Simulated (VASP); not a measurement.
These are optB88-vdW, VASP's PBE PAW potentials (set 64) (plane waves; VASP) values and carry that method's errors.

VASP input:

KPOINTS:
```
Automatic mesh
0
Gamma
8 8 4
0 0 0
```

### INCAR
```
! general
SYSTEM   = PbI2
PREC     = Normal
ENCUT    = 400   ! plane-wave cut-off (eV)
LREAL    = .FALSE.   ! projection in real space or not
LASPH    = .TRUE.   ! aspherical one-centre terms

! electronic loop
EDIFF    = 1E-5
NELM     = 100
NELMIN   = 4
ALGO     = Fast   ! Davidson, then RMM-DIIS
LMAXMIX  = 4   ! l cut-off of mixed one-centre charges

! smearing
ISMEAR   = 0
SIGMA    = 0.05

! functional
GGA      = BO
LUSE_VDW = .TRUE.
AGGAC    = 0.0
PARAM1   = 0.1833333333
PARAM2   = 0.22

! ions
IBRION   = 2   ! conjugate gradients
NSW      = 20
ISIF     = 2
EDIFFG   = -0.03   ! ionic stop

! output
LWAVE    = .FALSE.
LCHARG   = .FALSE.
```

File POSCAR:
```
PbI2
1
    4.5998302362     0.0000000000     0.0000000000
   -2.2999151180     3.9835700005     0.0000000000
    0.0000000000     0.0000000000     7.0520748869
Pb I
1 2
Direct
  0.0000000000   0.0000000000   0.0000000000
  0.3333330000   0.6666670000   0.2680000000
  0.6666670000   0.3333330000   0.7320000000
```

POTCAR, in this order: Pb_d I (PBE.64 set). Program: vasp_std.

Q: What will the output report for the number of irreducible k-points (NKPTS), largest plane-wave count, number of space-group operations, FFT grid (NGX, NGY, NGZ)?

A: 
| Quantity | Result |
|---|---|
| number of irreducible k-points (NKPTS) | 35 |
| largest plane-wave count | 2376 |
| number of space-group operations | 12 |
| FFT grid (NGX, NGY, NGZ) | 24 × 24 × 36 |

The compound is PbI2 in the 1T layered structure. This run relaxes the ions in a fixed cell. Symmetry was kept, so distortions that lower it aren't found.
